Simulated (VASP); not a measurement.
Energy against volume of MnAs (NiAs type). Method: PBE GGA with D4 dispersion, VASP's PBE PAW potentials (set 64) (plane waves; VASP 6.6.1). Numerical set-up: 520 eV cut-off, 10×10×6 Γ-centred mesh, first-order Methfessel-Paxton smearing of 0.10 eV, potentials Mn_pv As.

Shape and ions are relaxed at each volume.

| V (Å³/atom) | E (eV/atom) |
|---|---|
| 14.822 | -7.49894 |
| 15.280 | -7.50136 |
| 15.739 | -7.49551 |
| 16.197 | -7.48348 |

Question: Fit these four points and predict the energy of the run at 14.364 Å³/atom.

Answer: A cubic in V^(−2/3), the third-order Birch-Murnaghan form, passes through the four points with V0 = 15.17 Å³/atom and B0 = 102 GPa, and gives -7.4857 eV/atom there. The run gave -7.4880 eV/atom, -2.3 meV/atom from the fit; all five points give B0 = 92 GPa.

The compound is MnAs in the NiAs type structure. It was relaxed first, which changed the volume by -11 %.
